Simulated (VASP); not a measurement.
# BiSbO3 (Pm-3m) in VASP: further runs

BiSbO3 is run at these levels: PBEsol; tasks: single point.

Everything below comes from runs of VASP 6.6.1. Logs are shortened: lines on timing, memory, paths and dates and some standing lists are left out, and cuts for length are marked.

## (1) The cell of the first run

The structure is cubic, space group Pm-3m (No. 221). Conventional cell: a = 4.174 Å, b = 4.174 Å, c = 4.174 Å, α = 90.00°, β = 90.00°, γ = 90.00°. Bi (site symmetry m-3m) has 12 O at 2.95 Å and 8 Sb at 3.62 Å within 3.9 Å. Sb (site symmetry m-3m) has 6 O at 2.09 Å within 2.8 Å. Within 2.8 Å of O (site symmetry 4/mmm) lie 2 Sb at 2.09 Å.

## (2) Single point, PBEsol

The input, INCAR:

```
PREC     = Accurate       # precision mode
ENCUT    = 600            # plane-wave cutoff, eV
EDIFF    = 1E-6           # SCF threshold, eV
ISMEAR   = 0              # smearing method
SIGMA    = 0.05           # smearing width, eV
LREAL    = F              # projectors in reciprocal space
LASPH    = T              # aspherical terms in the spheres
NELM     = 120            # most SCF steps
ALGO     = Normal         # electronic algorithm
ISIF     = 2              # what is computed and relaxed
LWAVE    = F              # write WAVECAR
LCHARG   = T              # write CHGCAR
GGA      = PS             # functional
LELF     = T              # ELF
LVHAR    = T            
NBANDS   = 27             # bands
GGA_COMPAT= F
```

The input, KPOINTS:

```
Automatic mesh
0
Gamma
  4 4 4
```

The input, POSCAR:

```
BiSbO3
1.0
    4.1743802205      0.0000000000      0.0000000000
    0.0000000000      4.1743802205      0.0000000000
    0.0000000000      0.0000000000      4.1743802205
Bi Sb O
1 1 3
Direct
    0.0000000000      0.0000000000      0.0000000000
    0.5000000000      0.5000000000      0.5000000000
    0.5000000000      0.5000000000      0.0000000000
    0.5000000000      0.0000000000      0.5000000000
    0.0000000000      0.5000000000      0.5000000000
```

Potentials or basis: VASP PAW PBE potentials, release 64 (Bi_d, Sb, O).

Started as:

```
> cat potpaw_PBE.64/Bi_d/POTCAR potpaw_PBE.64/Sb/POTCAR potpaw_PBE.64/O/POTCAR > POTCAR
> mpirun -np 1 vasp_std > vasp.out
```

OUTCAR:

```text
PREC = Accurate
   ENCUT = 600
   EDIFF = 1E-6
   ISMEAR = 0
   LREAL = F
   LASPH = T
   NELM = 120
   ISIF = 2
   GGA = PS

 ion  position               nearest neighbor table
   1  0.000  0.000  0.000-   2 3.62   2 3.62   2 3.62   2 3.62   2 3.62   2 3.62   2 3.62   2 3.62

   2  0.500  0.500  0.500-   3 2.09   4 2.09   5 2.09   3 2.09   4 2.09   5 2.09   1 3.62   1 3.62
                             1 3.62   1 3.62   1 3.62   1 3.62   1 3.62   1 3.62
   3  0.500  0.500  0.000-   2 2.09   2 2.09
   4  0.500  0.000  0.500-   2 2.09   2 2.09
   5  0.000  0.500  0.500-   2 2.09   2 2.09

  LATTYP: Found a simple cubic cell.
 ALAT       =     4.1743802205

  Lattice vectors:

 A1 = (   4.1743802205,   0.0000000000,   0.0000000000)
 A2 = (   0.0000000000,   4.1743802205,   0.0000000000)
 A3 = (   0.0000000000,   0.0000000000,   4.1743802205)

Analysis of symmetry for initial positions (statically):
=====================================================================
 Subroutine PRICEL returns:
 Original cell was already a primitive cell.

 Routine SETGRP: Setting up the symmetry group for a
 simple cubic supercell.

 Subroutine GETGRP returns: Found 48 space group operations
 (whereof 48 operations were pure point group operations)
 out of a pool of 48 trial point group operations.

The static configuration has the point symmetry O_h .

Analysis of symmetry for dynamics (positions and initial velocities):
=====================================================================
 Subroutine PRICEL returns:
 Original cell was already a primitive cell.

 Routine SETGRP: Setting up the symmetry group for a
 simple cubic supercell.

 Subroutine GETGRP returns: Found 48 space group operations
 (whereof 48 operations were pure point group operations)
 out of a pool of 48 trial point group operations.

The dynamic configuration has the point symmetry O_h .

 Subroutine INISYM returns: Found 48 space group operations
 (whereof 48 operations are pure point group operations),
 and found     1 'primitive' translations

----------------------------------------------------------------------------------------

                                     Primitive cell

  volume of cell :      72.7405

  direct lattice vectors                    reciprocal lattice vectors
     4.174380220  0.000000000  0.000000000     0.239556520  0.000000000  0.000000000
     0.000000000  4.174380220  0.000000000     0.000000000  0.239556520  0.000000000
     0.000000000  0.000000000  4.174380220     0.000000000  0.000000000  0.239556520

  length of vectors
     4.174380220  4.174380220  4.174380220     0.239556520  0.239556520  0.239556520

  position of ions in fractional coordinates (direct lattice)
     0.000000000  0.000000000  0.000000000
     0.500000000  0.500000000  0.500000000
     0.500000000  0.500000000  0.000000000
     0.500000000  0.000000000  0.500000000
     0.000000000  0.500000000  0.500000000

  ion indices of the primitive-cell ions
   primitive index   ion index
                 1           1
                 2           2
                 3           3
                 4           4
                 5           5

----------------------------------------------------------------------------------------

 KPOINTS: Automatic mesh

Automatic generation of k-mesh.
 Grid dimensions read from file:
 generate k-points for:    4    4    4

 Generating k-lattice:

  Cartesian coordinates                     Fractional coordinates (reciprocal lattice)
     0.059889130  0.000000000  0.000000000     0.250000000  0.000000000  0.000000000
     0.000000000  0.059889130  0.000000000     0.000000000  0.250000000  0.000000000
     0.000000000  0.000000000  0.059889130     0.000000000  0.000000000  0.250000000

  Length of vectors
     0.059889130  0.059889130  0.059889130

  Shift w.r.t. Gamma in fractional coordinates (k-lattice)
     0.000000000  0.000000000  0.000000000

 Subroutine IBZKPT returns following result:
 ===========================================

 Found     10 irreducible k-points:

 Following reciprocal coordinates:
            Coordinates               Weight
  0.000000  0.000000  0.000000      1.000000
  0.250000  0.000000  0.000000      6.000000
  0.500000  0.000000  0.000000      3.000000
  0.250000  0.250000  0.000000     12.000000
  0.500000  0.250000  0.000000     12.000000
  0.500000  0.500000  0.000000      3.000000
  0.250000  0.250000  0.250000      8.000000
  0.500000  0.250000  0.250000     12.000000
  0.500000  0.500000  0.250000      6.000000
  0.500000  0.500000  0.500000      1.000000
   k-points           NKPTS =     10   k-points in BZ     NKDIM =     10   number of bands    NBANDS=     27
   number of dos      NEDOS =    301   number of ions     NIONS =      5
   total plane-waves  NPLWV =  46656
   dimension x,y,z NGX =    36 NGY =   36 NGZ =   36
   dimension x,y,z NGXF=    72 NGYF=   72 NGZF=   72
   ions per type =               1   1   3
   NGX,Y,Z   is equivalent  to a cutoff of  14.34, 14.34, 14.34 a.u.
   NGXF,Y,Z  is equivalent  to a cutoff of  28.67, 28.67, 28.67 a.u.
 SYSTEM =  unknown system
   PREC   = accura    normal or accurate (medium, high low for compatibility)
   ISTART =      0    job   : 0-new  1-cont  2-samecut
   ICHARG =      2    charge: 1-file 2-atom 10-const
   ISPIN  =      1    spin polarized calculation?
   LNONCOLLINEAR =      F non collinear calculations
   LSORBIT =      F    spin-orbit coupling
   LASPH  =      T    aspherical Exc in radial PAW
   ENCUT  =  600.0 eV  44.10 Ry    6.64 a.u.   8.34  8.34  8.34*2*pi/ulx,y,z
   NELM   =    120;   NELMIN=  2; NELMDL= -5     # of ELM steps
   EDIFF  = 0.1E-05   stopping-criterion for ELM
   LREAL  =      F    real-space projection
   EDIFFG = 0.1E-04   stopping-criterion for IOM
   NSW    =      0    number of steps for IOM
   IBRION =     -1    ionic relax: 0-MD 1-quasi-New 2-CG
   NFREE  =      0    steps in history (QN), initial steepest desc. (CG)
   ISIF   =      2    stress and relaxation
   ISYM   =      2    0-nonsym 1-usesym 2-fastsym
   POTIM  = 0.5000    time-step for ionic-motion
   TEBEG  =    0.0;   TEEND  =   0.0 temperature during run
   PSTRESS=    0.0 pullay stress
   NELECT =      38.0000    total number of electrons
   NUPDOWN=      -1.0000    fix difference up-down
   EMIN   =  10.00;   EMAX   =-10.00  energy-range for DOS
   EFERMI =   0.00;   METHOD = LEGACY
   ISMEAR =     0;   SIGMA  =   0.05  broadening in eV -4-tet -1-fermi 0-gaus
   EFERMI_NEDOS =   21; number of points for ismear=-14 and -15
   IALGO  =     38    algorithm
   IMIX   =      4    mixing-type and parameters
     AMIX     =   0.40;   BMIX     =  1.00
     AMIX_MAG =   1.60;   BMIX_MAG =  1.00
  volume/ion in A,a.u.               =      14.55        98.18
  Fermi-wavevector in a.u.,A,eV,Ry     =   1.318492  2.491588 23.652641  1.738420
  Thomas-Fermi vector in A             =   2.448458
   LORBIT       =      0    0 simple, 1 ext, 2 COOP (PROOUT), +10 PAW based schemes
   GGA     = PS    functional components
   LHFCALC =     F    Hartree Fock is set to
   AEXX    =    0.0000 exact exchange contribution
   IVDW    =     0    specifies the selected vdW correction
   LEPSILON=     F    determine dielectric tensor
   LRPA    =     F    only Hartree local field effects (RPA)
 non-spin polarized calculation
 Gauss-broadening in eV      SIGMA  =   0.05
  energy-cutoff  :      600.00
  volume of cell :       72.74
 maximum number of plane-waves:      2469
 NGX is ok and might be reduce to    36
   NGX = 17   NGY = 17   NGZ = 17

 number of electron      37.9999995 magnetization

 Free energy of the ion-electron system (eV)
  ---------------------------------------------------
  ext. energy  EPLUGINS =         0.00000000
  ---------------------------------------------------
  free energy    TOTEN  =       -28.75858924 eV

  energy without entropy =      -28.75546650  energy(sigma->0) =      -28.75702787

 E-fermi :   8.6740     XC(G=0): -11.2585

 val. band max:        8.6307530695   @ k =   0.2500   0.2500   0.0000
 cond. band min:       8.7175334929   @ k =   0.5000   0.5000   0.0000
 fundamental gap:      0.0867804234
 Fermi energy:         8.6740028178

 k-point     1 :       0.0000    0.0000    0.0000
  band No.  band energies     occupation
      1     -15.5853      2.00000
      2     -15.5853      2.00000
      3     -15.5617      2.00000
      4     -15.5617      2.00000
      5     -15.5617      2.00000
      6     -12.4508      2.00000
[... 19 lines left out ...]
     26      16.5199      0.00000
     27      16.5199      0.00000

 k-point     2 :       0.2500    0.0000    0.0000
  band No.  band energies     occupation
      1     -15.5822      2.00000
      2     -15.5741      2.00000
      3     -15.5658      2.00000
      4     -15.5658      2.00000
      5     -15.5614      2.00000
      6     -12.1951      2.00000
[... 19 lines left out ...]
     26      15.9825      0.00000
     27      16.2641      0.00000

 k-point     3 :       0.5000    0.0000    0.0000
  band No.  band energies     occupation
      1     -15.5792      2.00000
      2     -15.5699      2.00000
      3     -15.5699      2.00000
      4     -15.5631      2.00000
      5     -15.5612      2.00000
      6     -11.7530      2.00000
[... 19 lines left out ...]
     26      16.2133      0.00000
     27      17.2888      0.00000

 k-point     4 :       0.2500    0.2500    0.0000
  band No.  band energies     occupation
      1     -15.5769      2.00000
      2     -15.5731      2.00000
      3     -15.5665      2.00000
      4     -15.5656      2.00000
      5     -15.5652      2.00000
      6     -11.9496      2.00000
[... 19 lines left out ...]
     26      16.3567      0.00000
     27      17.4147      0.00000
[... 96 lines left out ...]
      4     -15.5627      2.00000
      5     -15.5530      2.00000
      6     -11.3124      2.00000
[... 19 lines left out ...]
     26      17.9738      0.00000
     27      18.3767      0.00000

 k-point     9 :       0.5000    0.5000    0.2500
  band No.  band energies     occupation
      1     -15.5927      2.00000
      2     -15.5799      2.00000
      3     -15.5799      2.00000
      4     -15.5570      2.00000
      5     -15.5463      2.00000
      6     -10.8622      2.00000
[... 19 lines left out ...]
     26      19.1474      0.00000
     27      19.1532      0.00000

 k-point    10 :       0.5000    0.5000    0.5000
  band No.  band energies     occupation
      1     -15.5910      2.00000
      2     -15.5910      2.00000
      3     -15.5910      2.00000
      4     -15.5459      2.00000
      5     -15.5459      2.00000
      6     -10.7728      2.00000
[... 19 lines left out ...]
     26      19.7790      0.00000
     27      19.7790      0.00000

------------------------ aborting loop because EDIFF is reached ----------------------------------------

  FORCE on cell =-STRESS in cart. coord.  units (eV):
  Direction    XX          YY          ZZ          XY          YZ          ZX
  --------------------------------------------------------------------------------------
  -------------------------------------------------------------------------------------
  Total       -0.2910645     -0.2910645     -0.2910645      0.0000000      0.0000000     -0.0000000
  in kB       -6.4109711     -6.4109711     -6.4109711      0.0000000      0.0000000     -0.0000000
  external PRESSURE =      -6.4109711 kB  Pullay stress =       0.0000000 kB

 VOLUME and BASIS-vectors are now :
 -----------------------------------------------------------------------------
  energy-cutoff  :      600.00
  volume of cell :       72.74
      direct lattice vectors                 reciprocal lattice vectors
     4.174380220  0.000000000  0.000000000     0.239556520  0.000000000  0.000000000
     0.000000000  4.174380220  0.000000000     0.000000000  0.239556520  0.000000000
     0.000000000  0.000000000  4.174380220     0.000000000  0.000000000  0.239556520

 POSITION                                       TOTAL-FORCE (eV/Angst)
 -----------------------------------------------------------------------------------
      0.00000      0.00000      0.00000         0.000000      0.000000      0.000000
      2.08719      2.08719      2.08719         0.000000      0.000000      0.000000
      2.08719      2.08719      0.00000         0.000000      0.000000      0.000000
      2.08719      0.00000      2.08719         0.000000      0.000000      0.000000
      0.00000      2.08719      2.08719         0.000000      0.000000      0.000000
 -----------------------------------------------------------------------------------
    total drift:                                0.000000      0.000000      0.000000

  FREE ENERGIE OF THE ION-ELECTRON SYSTEM (eV)
  ---------------------------------------------------
  free  energy   TOTEN  =       -28.7585892379 eV

  energy  without entropy=      -28.7554665032  energy(sigma->0) =      -28.75702787
```

Wall time 53 s (1 thread of Intel Xeon 8259CL, shared host); peak memory 0.21 GiB.

What came out:

| Item | Value |
| --- | --- |
| Free energy | -28.7586 eV |
| Pressure | -0.6 GPa |
| Band gap on the k mesh | zero (bands 19 and 20 overlap by 2.15 eV) |

Levels at points of the mesh, in eV from the Fermi level:
```csv
k point,band 16,band 17,band 18,band 19,band 20,band 21,band 22,band 23
"(0.00, 0.00, 0.00)",-4.45,-3.97,-3.97,-3.97,2.09,2.09,2.09,5.80
"(0.50, 0.00, 0.00)",-4.05,-3.95,-3.95,-1.50,-0.15,1.18,1.18,4.88
"(0.50, 0.50, 0.00)",-4.36,-4.36,-2.99,0.04,0.55,0.55,1.98,4.02
"(0.50, 0.50, 0.50)",-3.00,-3.00,-3.00,1.76,1.76,1.76,2.22,2.22
```

Caveat: the k points lie up to 0.38 Å⁻¹ apart, too coarse for converged energies and pressures of a metal; the PAW data sets were made with another functional, which shifts forces and pressure a little; spin-orbit coupling is left out, which moves the levels of the heavy elements.

## (3) Single point, PBEsol

This run uses another cell than the first one, of 16.12 Å³/atom.

The input, INCAR:

```
ALGO = Normal
EDIFF = 1E-6
ENCUT = 600
GGA = PS
GGA_COMPAT = F
ISIF = 2
ISMEAR = 0
LASPH = T
LCHARG = F
LREAL = F
LWAVE = F
NBANDS = 27
NELM = 120
PREC = Accurate
SIGMA = 0.05
```

The input, KPOINTS:

```
k-points
0
Gamma
  4 4 4
```

POSCAR, as its differences from that of step 2:

```diff
@@ -2,5 +2,5 @@
 1.0
-    4.1743802205      0.0000000000      0.0000000000
-    0.0000000000      4.1743802205      0.0000000000
-    0.0000000000      0.0000000000      4.1743802205
+    4.3200000000      0.0000000000      0.0000000000
+    0.0000000000      4.3200000000      0.0000000000
+    0.0000000000      0.0000000000      4.3200000000
 Bi Sb O
```

Potentials or basis: VASP PAW PBE potentials, release 64 (Bi_d, Sb, O).

Started as:

```
> cat potpaw_PBE.64/Bi_d/POTCAR potpaw_PBE.64/Sb/POTCAR potpaw_PBE.64/O/POTCAR > POTCAR
> mpirun -np 1 vasp_std > vasp.out
```

It took 74 s on 1 thread of Intel Xeon 8259CL, shared host; peak memory 0.21 GiB.

Results (log left out):

```
Free energy            : -28.4167 eV
Pressure               : -12.2 GPa
Band gap on the k mesh : zero (bands 19 and 20 overlap by 2.11 eV)
```

Levels at points of the mesh, in eV from the Fermi level:
```csv
k point,band 15,band 16,band 17,band 18,band 19,band 20,band 21,band 22,band 23,band 24
"(0.00, 0.00, 0.00)",-3.79,-3.79,-3.30,-3.30,-3.30,1.84,1.84,1.84,5.96,5.96
"(0.50, 0.00, 0.00)",-3.62,-3.56,-3.31,-3.31,-1.29,-0.52,1.08,1.08,4.24,6.64
"(0.50, 0.50, 0.00)",-3.92,-3.67,-3.67,-2.48,0.11,0.54,0.54,1.38,3.58,3.58
"(0.50, 0.50, 0.50)",-3.91,-2.48,-2.48,-2.48,1.59,1.59,1.59,2.00,2.00,2.00
```

Caveat: the k points lie up to 0.36 Å⁻¹ apart, too coarse for converged energies and pressures of a metal; the PAW data sets were made with another functional, which shifts forces and pressure a little; spin-orbit coupling is left out, which moves the levels of the heavy elements.
